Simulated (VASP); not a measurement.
All values below come from modified Becke-Johnson potential (mBJ), VASP's LDA PAW potentials (set 64) (plane waves; VASP 6.6.1).

VASP input:

File KPOINTS:
```
Automatic mesh
0
Gamma
8 8 6
0 0 0
```

### KPOINTS_OPT
```
k-points along high-symmetry lines
15
Line-mode
Reciprocal
  0.000000   0.000000   0.000000 ! GAMMA
  0.500000   0.500000   0.000000 ! S

  0.000000   0.000000   0.000000 ! GAMMA
  0.000000   0.000000   0.500000 ! Z

  0.000000   0.000000   0.000000 ! GAMMA
  0.500000   0.000000   0.000000 ! X

  0.000000   0.000000   0.000000 ! GAMMA
  0.000000   0.500000   0.000000 ! Y

  0.000000   0.000000   0.000000 ! GAMMA
  0.500000   0.000000   0.500000 ! U

  0.000000   0.000000   0.000000 ! GAMMA
  0.000000   0.500000   0.500000 ! T

  0.500000   0.500000   0.000000 ! S
  0.500000   0.500000   0.500000 ! R

  0.000000   0.000000   0.500000 ! Z
  0.500000   0.500000   0.500000 ! R
```

### INCAR
```
ALGO = Normal
EDIFF = 1E-6
ENCUT = 400
ISIF = 0
ISMEAR = 0
LASPH = .TRUE.
LCHARG = .FALSE.
LMAXMIX = 4
LMIXTAU = .TRUE.
LORBIT = 11
LREAL = .FALSE.
LWAVE = .FALSE.
METAGGA = MBJ
NELM = 200
PREC = Accurate
SIGMA = 0.05
SYSTEM = Ge
```

### POSCAR
```
Ge
1
    3.8986776813     0.0000000000     0.0000000000
    0.0000000000     3.8986776813     0.0000000000
    0.0000000000     0.0000000000     5.7048435211
Ge
4
Direct
  0.0000000000   0.0000000000   0.0000000000
  0.5000000000   0.0000000000   0.2500000000
  0.5000000000   0.5000000000   0.5000000000
  0.0000000000   0.5000000000   0.7500000000
```

POTCAR, in this order: Ge_d (LDA.64 set). Program: vasp_std. Read from the step before: WAVECAR.

Output

File OUTCAR:
```
 ion  position               nearest neighbor table
   1  0.000  0.000  0.000-   2 2.42   4 2.42   4 2.42   2 2.42
   2  0.500  0.000  0.250-   1 2.42   3 2.42   3 2.42   1 2.42
   3  0.500  0.500  0.500-   2 2.42   4 2.42   2 2.42   4 2.42
   4  0.000  0.500  0.750-   1 2.42   3 2.42   1 2.42   3 2.42
  LATTYP: Found a simple tetragonal cell.
 ALAT       =     3.8986776813
 C/A-ratio  =     1.4632765228
 Subroutine PRICEL returns following result:
  LATTYP: Found a body centered tetragonal cell.
 ALAT       =     3.8986776813
 C/A-ratio  =     1.4632765228
 Subroutine GETGRP returns: Found 16 space group operations
The static configuration has the point symmetry D_2d.
 The point group associated with its full space group is D_4h.
The dynamic configuration has the point symmetry D_2d.
 Subroutine INISYM returns: Found 16 space group operations
 Subroutine IBZKPT returns following result:
 Found     60 irreducible k-points:

 Following reciprocal coordinates:
            Coordinates               Weight
  0.000000  0.000000  0.000000      1.000000
  0.125000  0.000000  0.000000      4.000000
  0.250000  0.000000  0.000000      4.000000
  0.375000  0.000000  0.000000      4.000000
  0.500000  0.000000  0.000000      2.000000
  0.125000  0.125000  0.000000      4.000000
  0.250000  0.125000  0.000000      8.000000
  0.375000  0.125000  0.000000      8.000000
  0.500000  0.125000  0.000000      4.000000
  0.250000  0.250000  0.000000      4.000000
  0.375000  0.250000  0.000000      8.000000
  0.500000  0.250000  0.000000      4.000000
  0.375000  0.375000  0.000000      4.000000
  0.500000  0.375000  0.000000      4.000000
  0.500000  0.500000  0.000000      1.000000
  0.000000  0.000000  0.166667      2.000000
  0.125000  0.000000  0.166667      8.000000
  0.250000  0.000000  0.166667      8.000000
...
```

**OSZICAR**
```
       N       E                     dE             d eps       ncg     rms          rms(c)
DAV:   1    -0.960923054133E+02   -0.96092E+02   -0.65564E+00  4973   0.336E+01    0.250E+00
DAV:   2    -0.962519676002E+02   -0.15966E+00   -0.30603E+00  3981   0.112E+01    0.205E+00
DAV:   3    -0.953794961589E+02    0.87247E+00   -0.27452E-01  4605   0.420E+00    0.131E+00
DAV:   4    -0.942325559063E+02    0.11469E+01   -0.28871E-01  4033   0.314E+00    0.393E-01
DAV:   5    -0.939648533032E+02    0.26770E+00   -0.25490E-01  4024   0.323E+00    0.211E-01
DAV:   6    -0.937890772938E+02    0.17578E+00   -0.71286E-02  3975   0.123E+00    0.685E-02
DAV:   7    -0.937197344694E+02    0.69343E-01   -0.35970E-03  5306   0.318E-01    0.305E-02
DAV:   8    -0.936986840750E+02    0.21050E-01   -0.21668E-03  4649   0.159E-01    0.184E-02
DAV:   9    -0.937118382771E+02   -0.13154E-01   -0.20500E-04  5085   0.189E-01    0.946E-03
DAV:  10    -0.937025844308E+02    0.92538E-02   -0.15812E-04  4149   0.515E-02    0.632E-03
DAV:  11    -0.937105748662E+02   -0.79904E-02   -0.29678E-05  3132   0.222E-02    0.268E-03
DAV:  12    -0.937099611383E+02    0.61373E-03   -0.14492E-06  2954   0.120E-02    0.180E-03
DAV:  13    -0.937101662490E+02   -0.20511E-03   -0.19081E-06  2958   0.791E-03    0.101E-03
DAV:  14    -0.937114626546E+02   -0.12964E-02   -0.44277E-07  2536   0.436E-03    0.666E-04
DAV:  15    -0.937116118266E+02   -0.14917E-03   -0.10111E-07  2042   0.270E-03    0.645E-04
DAV:  16    -0.937118858770E+02   -0.27405E-03   -0.27490E-08  2035   0.127E-03    0.463E-04
DAV:  17    -0.937123376583E+02   -0.45178E-03   -0.16293E-08  2031   0.115E-03    0.160E-04
DAV:  18    -0.937124626488E+02   -0.12499E-03   -0.13262E-08  2028   0.910E-04    0.662E-05
DAV:  19    -0.937125564955E+02   -0.93847E-04   -0.54132E-09  2024   0.637E-04    0.361E-05
DAV:  20    -0.937125437614E+02    0.12734E-04   -0.27191E-09  2022   0.387E-04    0.238E-05
DAV:  21    -0.937125394484E+02    0.43130E-05   -0.85454E-10  2019   0.245E-04    0.314E-05
DAV:  22    -0.937125662520E+02   -0.26804E-04   -0.44676E-10  2019   0.129E-04    0.196E-05
DAV:  23    -0.937125854148E+02   -0.19163E-04   -0.24999E-10  2016   0.870E-05    0.106E-05
DAV:  24    -0.937125893574E+02   -0.39425E-05   -0.13604E-10  2016   0.711E-05    0.614E-06
DAV:  25    -0.937125896959E+02   -0.33858E-06   -0.23604E-11  1992   0.376E-05
   1 F= -.93712590E+02 E0= -.93712590E+02  d E =-.961790E-12
       N       E                     dE             ncg
       N       E                     dE             ncg
```

### OUTCAR
```
------------------------ aborting loop because EDIFF is reached ----------------------------------------
  volume of cell :       86.71
      direct lattice vectors                 reciprocal lattice vectors
     3.898677681  0.000000000  0.000000000     0.256497223  0.000000000  0.000000000
     0.000000000  3.898677681  0.000000000     0.000000000  0.256497223  0.000000000
     0.000000000  0.000000000  5.704843521     0.000000000  0.000000000  0.175289646
 POSITION                                       TOTAL-FORCE (eV/Angst)
 -----------------------------------------------------------------------------------
      0.00000      0.00000      0.00000         0.000000     -0.000000      0.000000
      1.94934      0.00000      1.42621        -0.000000     -0.000000     -0.000000
      1.94934      1.94934      2.85242         0.000000      0.000000      0.000000
      0.00000      1.94934      4.27863         0.000000      0.000000      0.000000
 -----------------------------------------------------------------------------------
    total drift:                                0.000000      0.000000      0.000000
  FREE ENERGIE OF THE ION-ELECTRON SYSTEM (eV)
  ---------------------------------------------------
  free  energy   TOTEN  =       -93.7125896959 eV

  energy  without entropy=      -93.7125896959  energy(sigma->0) =      -93.71258970

     CMBJ =    1.0000

     CMBJA=   -0.0120

     CMBJB=    1.0230

     CMBJE=    0.5000

    CMBJ =    1.2184

 total charge

# of ion       s       p       d       tot
------------------------------------------
    1        1.006   1.307  10.027  12.341
    2        1.006   1.307  10.027  12.341
    3        1.006   1.307  10.027  12.341
    4        1.006   1.307  10.027  12.341
--------------------------------------------------
tot          4.025   5.228  40.110  49.363
```
(Selected blocks of OUTCAR.)

OUTCAR:
```
 val. band max:        5.6114672557   @ k =   0.0000   0.0000   0.0000

 cond. band min:       6.3511194878   @ k =   0.5000   0.0000   0.5000


 Fermi energy:         5.8285172206

 k-point     1 :       0.0000    0.0000    0.0000
  band No.  band energies     occupation
      1     -19.8945      2.00000
      2     -19.8945      2.00000
      3     -19.8552      2.00000
      4     -19.8552      2.00000
      5     -19.8422      2.00000
      6     -19.7872      2.00000
      7     -19.7872      2.00000
      8     -19.7811      2.00000
      9     -19.7772      2.00000
     10     -19.6591      2.00000
     11     -19.6591      2.00000
     12     -19.5985      2.00000
     13     -19.5985      2.00000
     14     -19.5876      2.00000
     15     -19.5765      2.00000
     16     -19.5765      2.00000
     17     -19.5456      2.00000
     18     -19.5369      2.00000
     19     -19.5158      2.00000
     20     -19.5158      2.00000
     21      -7.4186      2.00000
     22      -3.4679      2.00000
     23      -3.4679      2.00000
     24       2.5422      2.00000
     25       2.5422      2.00000
     26       5.3107      2.00000
     27       5.6115      2.00000
     28       5.6115      2.00000
     29       6.7073      0.00000
     30       6.8696      0.00000
     31       6.8696      0.00000
     32       8.2904      0.00000
     33       8.2904      0.00000

 k-point     2 :       0.1250    0.0000    0.0000
  band No.  band energies     occupation
      1     -19.8996      2.00000
      2     -19.8945      2.00000
      3     -19.8606      2.00000
      4     -19.8525      2.00000
      5     -19.8455      2.00000
      6     -19.7867      2.00000
      7     -19.7758      2.00000
      8     -19.7691      2.00000
      9     -19.7690      2.00000
     10     -19.6625      2.00000
     11     -19.6578      2.00000
     12     -19.6172      2.00000
     13     -19.5986      2.00000
     14     -19.5854      2.00000
     15     -19.5826      2.00000
...
```

mBJ is a potential without an energy functional, so only the levels count.

The compound is Ge in the diamond structure. This cell is bulk Ge without a surface, strained as in a (001) film: -2 % along both in-plane axes, counted from the relaxed LDA lattice. It holds two primitive cells, so the bands are folded: k-points are those of this cell's zone, and some levels at Γ come from other points of the primitive cell's zone.
